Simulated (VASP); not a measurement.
# Band-edge properties of SiTe2 (Fm-3m)

The runs below take SiTe2 at its given cell and follow the band edges through several levels. The cell is generated by rule, not measured, and may not be a known phase.

Calculated with VASP 6.6.1; PBEsol; plane waves and PAW (Si, Te), in the first sound run; inputs show where later runs differ.

The structure was built from a prototype and need not be the compound's stable phase.

## Step 1: The structure

Symmetry: Fm-3m, No. 225, cubic system. The conventional cell has a = 6.269 Å, b = 6.269 Å, c = 6.269 Å, α = 90.00°, β = 90.00°, γ = 90.00°. Si has 8 Te at 2.71 Å nearest. Te has 4 Si at 2.71 Å and 6 Te at 3.13 Å nearest. Farther neighbours and most contacts between anions are not listed.

Coordinates:

```cif
data_structure
_symmetry_space_group_name_H-M 'Fm-3m'
_symmetry_Int_Tables_number 225
_cell_length_a 6.2686
_cell_length_b 6.2686
_cell_length_c 6.2686
_cell_angle_alpha 90.000
_cell_angle_beta 90.000
_cell_angle_gamma 90.000
_cell_volume 246.33
loop_
_atom_site_label
_atom_site_type_symbol
_atom_site_symmetry_multiplicity
_atom_site_Wyckoff_symbol
_atom_site_fract_x
_atom_site_fract_y
_atom_site_fract_z
_atom_site_occupancy
Si1 Si 4 a 0.00000 0.00000 0.00000 1
Te1 Te 8 c 0.25000 0.75000 0.75000 1
```

## Step 2: Relaxation of the atoms

The cell is kept as given; the atoms are relaxed first, so that no residual force shifts the band edges.

The input, INCAR:

```
SYSTEM = SiTe2
PREC = Accurate
ENCUT = 400
EDIFF = 1E-06
NELM = 100
ISMEAR = 0
SIGMA = 0.02
LREAL = .FALSE.
ALGO = Normal
GGA = PS
NBANDS = 14
LORBIT = 11
LWAVE = .FALSE.
LCHARG = .FALSE.
KPAR = 4
IBRION = 2
NSW = 40
ISIF = 2
EDIFFG = -0.005
```

The input, POSCAR:

```
SiTe2
1.0
    0.0000000000      3.1343200000      3.1343200000
    3.1343200000      0.0000000000      3.1343200000
    3.1343200000      3.1343200000      0.0000000000
Si Te
1 2
Direct
    0.0000000000      0.0000000000      0.0000000000
    0.2500000000      0.2500000000      0.2500000000
    0.7500000000      0.7500000000      0.7500000000
```

The input, KPOINTS:

```
Automatic mesh
0
Gamma
8 8 8
0 0 0
```

PAW data sets: Si and Te (PBE family, release 64).

On the command line:

```sh
$ mpirun -np 4 vasp_std
```

Output:

```text
[banner, memory and clock lines left out]
running    4 mpi-ranks, on    1 nodes
 distrk:  each k-point on    1 cores,    4 groups
 distr:  one band on    1 cores,    1 groups

 POSCAR found type information on POSCAR SiTe
 POSCAR found :  2 types and       3 ions
|                                                                             |
|               ----> ADVICE to this user running VASP <----                  |
|                                                                             |
|     You enforced a specific xc type in the INCAR file but a different       |
|     [... a line on the potential file left out ...]
|     I HOPE YOU KNOW WHAT YOU ARE DOING!                                     |
|                                                                             |

 LDA part: xc-table for (Slater+PW92), standard interpolation
 POSCAR, INCAR and KPOINTS ok, starting setup
 FFT: planning ... GRIDC
 FFT: planning ... GRID_SOFT
 FFT: planning ... GRID
 WAVECAR not read
 entering main loop
       N       E                     dE             d eps       ncg     rms          rms(c)
DAV:   1     0.436813834005E+02    0.43681E+02   -0.51609E+03   812   0.751E+02
DAV:   2    -0.811807457656E+01   -0.51799E+02   -0.48536E+02  1060   0.130E+02
DAV:   3    -0.106269919828E+02   -0.25089E+01   -0.24699E+01  1022   0.296E+01
DAV:   4    -0.106613182731E+02   -0.34326E-01   -0.34317E-01   980   0.421E+00
DAV:   5    -0.106620268031E+02   -0.70853E-03   -0.70852E-03  1078   0.591E-01    0.173E+01
DAV:   6    -0.105316804358E+02    0.13035E+00   -0.11941E-01   974   0.209E+00    0.103E+01
DAV:   7    -0.105062946910E+02    0.25386E-01   -0.85901E-02  1010   0.163E+00    0.137E+00
DAV:   8    -0.105030170201E+02    0.32777E-02   -0.12384E-02   866   0.726E-01    0.329E-01
DAV:   9    -0.105030123811E+02    0.46390E-05   -0.69304E-04  1028   0.157E-01    0.668E-02
DAV:  10    -0.105030054868E+02    0.68943E-05   -0.11103E-05   950   0.232E-02    0.229E-02
DAV:  11    -0.105030049490E+02    0.53783E-06   -0.10864E-06   706   0.712E-03
   1 F= -.10503005E+02 E0= -.10502868E+02  d E =-.105030E+02
 curvature:   0.00 expect dE= 0.000E+00 dE for cont linesearch  0.000E+00
 trial: gam= 0.00000 g(F)=  0.184E-47 g(S)=  0.000E+00 ort = 0.000E+00 (trialstep = 0.100E+01)
 search vector abs. value=  0.100E-09
 reached required accuracy - stopping structural energy minimisation
```

It took 3.2 s on 4 MPI ranks of Intel Xeon 6975P-C (Granite Rapids), shared host; peak memory 0.62 GiB.

Lines that name or quote the potential files are left out of all logs, and their timing lines are given in words.

Parts of OUTCAR (step 2):

```text
ion  position               nearest neighbor table
   1  0.000  0.000  0.000-   3 2.71   3 2.71   3 2.71   2 2.71   3 2.71   2 2.71   2 2.71   2 2.71

  LATTYP: Found a face centered cubic cell.
 ALAT       =     6.2686400000

 Subroutine GETGRP returns: Found 48 space group operations
 (whereof 48 operations were pure point group operations)

The static configuration has the point symmetry O_h .

 Found     29 irreducible k-points:

   k-points           NKPTS =     29   k-points in BZ     NKDIM =     29   number of bands    NBANDS=     14

   dimension x,y,z NGX =    30 NGY =   30 NGZ =   30
   dimension x,y,z NGXF=    60 NGYF=   60 NGZF=   60

   ENCUT  =  400.0 eV  29.40 Ry    5.42 a.u.   7.23  7.23  7.23*2*pi/ulx,y,z

   NELECT =      16.0000    total number of electrons

 k-points in reciprocal lattice and weights: Automatic mesh
   0.00000000  0.00000000  0.00000000       0.002
   0.12500000  0.00000000  0.00000000       0.016
   0.25000000  0.00000000  0.00000000       0.016
   0.37500000  0.00000000  0.00000000       0.016
   0.50000000  0.00000000  0.00000000       0.008
   0.12500000  0.12500000  0.00000000       0.012
   0.25000000  0.12500000  0.00000000       0.047
   0.37500000  0.12500000  0.00000000       0.047
   0.50000000  0.12500000  0.00000000       0.047
[...]
-0.37500000  0.50000000  0.12500000       0.023
  -0.25000000  0.50000000  0.25000000       0.012

 average (electrostatic) potential at core
       1 -79.1219       2 -84.3740       3 -84.3740

 E-fermi :  10.7870

 k-point     1 :       0.0000    0.0000    0.0000
  band No.  band energies     occupation
    ...
      5       5.9294      2.00000
      6       7.4815      2.00000
      7       7.8075      2.00000
      8       7.8075      2.00000
      9       7.8075      2.00000
     10      11.9557      0.00000
     11      11.9557      0.00000
     12      11.9557      0.00000
     13      14.0423      0.00000
     14      14.0423      0.00000

 k-point     2 :       0.1250    0.0000    0.0000
  band No.  band energies     occupation
    ...
      5       5.8198      2.00000
      6       6.8947      2.00000
      7       7.8419      2.00000
      8       7.8419      2.00000
      9       9.7030      2.00000
     10      11.6502      0.00000
     11      11.6502      0.00000
     12      11.8791      0.00000
     13      15.0422      0.00000
     14      15.0422      0.00000

 k-point     3 :       0.2500    0.0000    0.0000
  band No.  band energies     occupation
    ...
      4       5.6486      2.00000
      5       5.6486      2.00000
      6       7.3355      2.00000
      7       7.6473      2.00000
      8       7.6473      2.00000
      9      11.1266      0.00000
     10      11.8919      0.00000
     11      11.8919      0.00000
     12      13.0838      0.00000
     13      16.9322      0.00000
    ...

  Total        9.6180257      9.6180257      9.6180257      0.0000000      0.0000000      0.0000000
  in kB      250.2283544    250.2283544    250.2283544      0.0000000      0.0000000      0.0000000
  external PRESSURE =     250.2283544 kB  Pullay stress =       0.0000000 kB

  energy-cutoff  :      400.00
  volume of cell :       61.58
      direct lattice vectors                 reciprocal lattice vectors
     0.000000000  3.134320000  3.134320000    -0.159524235  0.159524235  0.159524235
     3.134320000  0.000000000  3.134320000     0.159524235 -0.159524235  0.159524235
     3.134320000  3.134320000  0.000000000     0.159524235  0.159524235 -0.159524235

 POSITION                                       TOTAL-FORCE (eV/Angst)
 -----------------------------------------------------------------------------------
      0.00000      0.00000      0.00000         0.000000      0.000000      0.000000
      1.56716      1.56716      1.56716        -0.000000     -0.000000     -0.000000
      4.70148      4.70148      4.70148        -0.000000      0.000000      0.000000
 -----------------------------------------------------------------------------------
    total drift:                               -0.000000      0.000000      0.000000

  FREE ENERGIE OF THE ION-ELECTRON SYSTEM (eV)
  ---------------------------------------------------
  free  energy   TOTEN  =       -10.5030049490 eV

  energy  without entropy=      -10.5027303314  energy(sigma->0) =      -10.50286764

 reached required accuracy - stopping structural energy minimisation

 total charge
# of ion       s       p       d       tot
------------------------------------------
    1        0.906   0.704   0.000   1.611
    2        1.439   1.887   0.117   3.443
    3        1.439   1.887   0.117   3.443
--------------------------------------------------
tot          3.783   4.479   0.234   8.496

[... 3 further parts left out ...]
```

The PAW data sets were made with PBE, which is usual practice but a small mismatch for other functionals. The run keeps the 48 symmetry operations of its start, so it cannot find a distortion of lower symmetry.

The forces vanish from the start, and no atom moves.

This step gave:

| Quantity | Value |
| --- | --- |
| SCF cycles | 11 |
| electrons | 16 |
| bands | 14 |
| irreducible k-points | 29 |
| symmetry operations | 48 |
| free energy (TOTEN) | -10.50 eV |
| energy at zero smearing | -10.50 eV |
| Fermi energy | 10.79 eV |
| pressure | 25.02 GPa |
| metallic | yes |

## Step 3: Bands on a dense mesh

A dense even mesh and a path are solved together, since either alone can miss a band edge.

Changes to INCAR since step 2:

```diff
@@ -10,3 +10,3 @@
 GGA = PS
-NBANDS = 14
+NBANDS = 21
 LORBIT = 11
@@ -15,5 +15,2 @@
 KPAR = 4
-IBRION = 2
-NSW = 40
 ISIF = 2
-EDIFFG = -0.005
```

POSCAR is that of step 2.

The input, KPOINTS:

```
Automatic mesh
0
Gamma
12 12 12
0 0 0
```

The input, KPOINTS_OPT:

```
Line mode
24
Line-mode
Reciprocal
  0.00000000   0.00000000   0.00000000 GAMMA
  0.50000000   0.00000000   0.50000000 X

  0.50000000   0.00000000   0.50000000 X
  0.50000000   0.25000000   0.75000000 W

  0.50000000   0.25000000   0.75000000 W
  0.37500000   0.37500000   0.75000000 K

  0.37500000   0.37500000   0.75000000 K
  0.00000000   0.00000000   0.00000000 GAMMA

  0.00000000   0.00000000   0.00000000 GAMMA
  0.50000000   0.50000000   0.50000000 L

  0.50000000   0.50000000   0.50000000 L
  0.62500000   0.25000000   0.62500000 U

  0.62500000   0.25000000   0.62500000 U
  0.50000000   0.25000000   0.75000000 W

  0.50000000   0.25000000   0.75000000 W
  0.50000000   0.50000000   0.50000000 L

  0.50000000   0.50000000   0.50000000 L
  0.37500000   0.37500000   0.75000000 K

  0.62500000   0.25000000   0.62500000 U
  0.50000000   0.00000000   0.50000000 X
```

On the command line:

```sh
$ mpirun -np 4 vasp_std
```

Output:

```text
[banner, memory and clock lines left out]
running    4 mpi-ranks, on    1 nodes
 distrk:  each k-point on    1 cores,    4 groups
 distr:  one band on    1 cores,    1 groups

 POSCAR found type information on POSCAR SiTe
 POSCAR found :  2 types and       3 ions
 [... a notice as in an earlier step ...]

 LDA part: xc-table for (Slater+PW92), standard interpolation
 POSCAR, INCAR and KPOINTS ok, starting setup
 FFT: planning ... GRIDC
 FFT: planning ... GRID_SOFT
 FFT: planning ... GRID
 WAVECAR not read
 entering main loop
       N       E                     dE             d eps       ncg     rms          rms(c)
DAV:   1     0.430976035254E+02    0.43098E+02   -0.48937E+03  3024   0.504E+02
DAV:   2    -0.823364830075E+01   -0.51331E+02   -0.47806E+02  3957   0.104E+02
DAV:   3    -0.106547984795E+02   -0.24212E+01   -0.23820E+01  3810   0.211E+01
DAV:   4    -0.106835682571E+02   -0.28770E-01   -0.28763E-01  3602   0.273E+00
DAV:   5    -0.106841138218E+02   -0.54556E-03   -0.54556E-03  3932   0.391E-01    0.170E+01
DAV:   6    -0.105450897818E+02    0.13902E+00   -0.74927E-02  3629   0.145E+00    0.100E+01
DAV:   7    -0.105194137563E+02    0.25676E-01   -0.59636E-02  3937   0.110E+00    0.160E+00
DAV:   8    -0.105164295390E+02    0.29842E-02   -0.89040E-03  3422   0.484E-01    0.340E-01
DAV:   9    -0.105163493640E+02    0.80175E-04   -0.55051E-04  3783   0.102E-01    0.139E-01
DAV:  10    -0.105163441575E+02    0.52064E-05   -0.93931E-06  3647   0.161E-02    0.359E-02
DAV:  11    -0.105163441077E+02    0.49850E-07   -0.62703E-07  2994   0.422E-03
   1 F= -.10516344E+02 E0= -.10516112E+02  d E =-.465117E-03
 Start KPOINTS_OPT (optional k-point list driver)
k-point batch [1-72\240]
       N       E                     dE             ncg
DAV:   1     0.871511005687E+04   -0.18814E+05     3024
DAV:   2     0.510710605367E+04   -0.36080E+04     3917
DAV:   3     0.493626293047E+04   -0.17084E+03     3841
DAV:   4     0.493428304834E+04   -0.19799E+01     3560
DAV:   5     0.493424555832E+04   -0.37490E-01     3834
DAV:   6     0.493424455187E+04   -0.10065E-02     3737
DAV:   7     0.493424452163E+04   -0.30233E-04     3863
DAV:   8     0.493424452090E+04   -0.73874E-06     2480
[...]
k-point batch [217-240\240]
       N       E                     dE             ncg
DAV:   1     0.239402932021E+05   -0.80330E+04     1008
DAV:   2     0.227244630202E+05   -0.12158E+04     1323
DAV:   3     0.226661161080E+05   -0.58347E+02     1179
DAV:   4     0.226654403715E+05   -0.67574E+00     1173
DAV:   5     0.226654281991E+05   -0.12172E-01     1318
DAV:   6     0.226654278738E+05   -0.32537E-03     1153
DAV:   7     0.226654278638E+05   -0.99233E-05     1380
DAV:   8     0.226654278636E+05   -0.24933E-06      724
```

Elapsed: 20 s, on 4 MPI ranks; peak memory 0.89 GiB; 77 s of CPU time.

Parts of OUTCAR (step 3):

```text
The static configuration has the point symmetry O_h .

 Found     72 irreducible k-points:

   k-points           NKPTS =     72   k-points in BZ     NKDIM =     72   number of bands    NBANDS=     21

   NELECT =      16.0000    total number of electrons

 E-fermi :  10.7106

 k-point     1 :       0.0000    0.0000    0.0000
  band No.  band energies     occupation
    ...
      5       5.9250      2.00000
      6       7.4910      2.00000
      7       7.8133      2.00000
      8       7.8133      2.00000
      9       7.8133      2.00000
     10      11.9512      0.00000
     11      11.9512      0.00000
     12      11.9512      0.00000
     13      14.0422      0.00000
     14      14.0422      0.00000
    ...

 k-point     2 :       0.0833    0.0000    0.0000
  band No.  band energies     occupation
    ...
      5       5.8717      2.00000
      6       6.9023      2.00000
      7       7.8386      2.00000
      8       7.8386      2.00000
      9       8.9916      2.00000
     10      11.7586      0.00000
     11      11.7586      0.00000
     12      11.8874      0.00000
     13      14.5392      0.00000
     14      14.5392      0.00000
    ...

  Total        9.4383050      9.4383050      9.4383050      0.0000000     -0.0000000      0.0000000
  in kB      245.5526313    245.5526313    245.5526313      0.0000000     -0.0000000      0.0000000
  external PRESSURE =     245.5526313 kB  Pullay stress =       0.0000000 kB

 POSITION                                       TOTAL-FORCE (eV/Angst)
 -----------------------------------------------------------------------------------
      0.00000      0.00000      0.00000         0.000000      0.000000     -0.000000
      1.56716      1.56716      1.56716         0.000000     -0.000000      0.000000
      4.70148      4.70148      4.70148        -0.000000      0.000000     -0.000000
 -----------------------------------------------------------------------------------
    total drift:                               -0.000000      0.000000      0.000000

  FREE ENERGIE OF THE ION-ELECTRON SYSTEM (eV)
  ---------------------------------------------------
  free  energy   TOTEN  =       -10.5163441077 eV

  energy  without entropy=      -10.5158789909  energy(sigma->0) =      -10.51611155

 total charge
# of ion       s       p       d       tot
------------------------------------------
    1        0.906   0.705   0.000   1.611
    2        1.436   1.886   0.118   3.440
    3        1.436   1.886   0.118   3.440
--------------------------------------------------
tot          3.778   4.477   0.235   8.490

[... 6 parts as in an earlier step ...]

[... 6 further parts left out ...]
```

Numbers from this step:

```
bands                   : 21
irreducible k-points    : 72
free energy (TOTEN)     : -10.52 eV
energy at zero smearing : -10.52 eV
Fermi energy            : 10.71 eV
pressure                : 24.56 GPa
```

Electronic bands along the path, in eV, zero at the Fermi level; # counts the bands kept:

```csv
point,#4,#5,#6,#7,#8,#9,#10,#11
Γ,-4.79,-3.22,-2.90,-2.90,-2.90,1.24,1.24,1.24
0.48 of the way,-6.35,-2.19,-1.55,-0.96,-0.96,0.78,3.01,3.01
X,-7.28,-3.33,1.06,1.06,3.14,3.21,4.34,4.34
0.48 of the way,-6.28,-2.55,-0.93,1.22,2.53,2.88,4.01,4.36
W,-3.87,-3.87,-1.16,0.61,1.50,2.43,4.35,4.35
0.48 of the way,-5.23,-2.51,-1.42,0.81,1.27,2.40,3.89,4.76
K,-6.56,-1.60,-1.10,-0.55,2.41,2.42,2.80,5.27
0.52 of the way,-4.48,-4.11,-3.73,-0.43,-0.39,0.55,2.37,3.55
Γ,-4.79,-3.22,-2.90,-2.90,-2.90,1.24,1.24,1.24
0.52 of the way,-5.07,-3.34,-3.10,-3.10,0.48,1.25,1.25,2.58
L,-5.14,-3.67,-3.67,-3.06,2.23,3.34,3.34,4.24
0.48 of the way,-5.61,-3.14,-2.37,-0.48,0.51,2.77,2.79,4.85
U,-6.56,-1.60,-1.10,-0.55,2.41,2.42,2.80,5.27
0.52 of the way,-5.23,-2.51,-1.42,0.81,1.27,2.40,3.89,4.76
W,-3.87,-3.87,-1.16,0.61,1.50,2.43,4.35,4.35
0.48 of the way,-4.40,-4.10,-1.12,0.12,0.19,1.67,4.15,4.21
L,-5.14,-3.67,-3.67,-3.06,2.23,3.34,3.34,4.24
0.48 of the way,-5.61,-3.14,-2.37,-0.48,0.51,2.77,2.79,4.85
K,-6.56,-1.60,-1.10,-0.55,2.41,2.42,2.80,5.27
jump to U,-6.56,-1.60,-1.10,-0.55,2.41,2.42,2.80,5.27
0.48 of the way,-7.03,-2.82,0.15,0.50,2.98,3.49,3.75,4.09
X,-7.28,-3.33,1.06,1.06,3.14,3.21,4.34,4.34
```

Of the projections kept (Si, Te), the largest for each band there; the rest of the weight can lie on other orbitals:

```csv
point,#4,#5,#6,#7,#8,#9,#10,#11
Γ,Te 1.00,Si 0.73,Si 0.51,Si 0.51,Si 0.51,Te 0.94,Te 0.94,Te 0.94
X,Te 0.80,Te 0.52,Te 1.00,Te 1.00,Si 0.65,Te 1.00,Si 0.58,Si 0.58
W,Te 0.87,Te 0.87,Te 0.58,Si 0.61,Te 1.00,Te 1.00,Si 0.55,Si 0.55
K,Te 0.86,Te 0.59,Te 0.81,Te 1.00,Si 0.54,Te 1.00,Si 0.55,Te 0.53
Γ,Te 1.00,Si 0.73,Si 0.51,Si 0.51,Si 0.51,Te 0.94,Te 0.94,Te 0.94
L,Te 0.71,Te 1.00,Te 1.00,Te 0.94,Te 0.73,Te 0.60,Te 0.60,Si 0.77
```

At 24.6 GPa the cell is away from the equilibrium volume of this level: left free, it would expand.

(Part 1 of 3 ends here.)

[Lines on the potential files, build, host, timing and source positions are cut from VASP's logs without a mark.]

[Logs are printed without paths, hosts, clocks, repeated set-up lines and the standing remarks that a program may print on its own settings, such as how far it seeks lower states.]

[Hosts, paths, dates, database ids (printed as entryN), source tags and the programs' standing remarks are cut or masked in the printed files.]

[In band tables of VASP the shares of atoms and orbitals are scaled to a sum of 1 inside the atoms' spheres.]
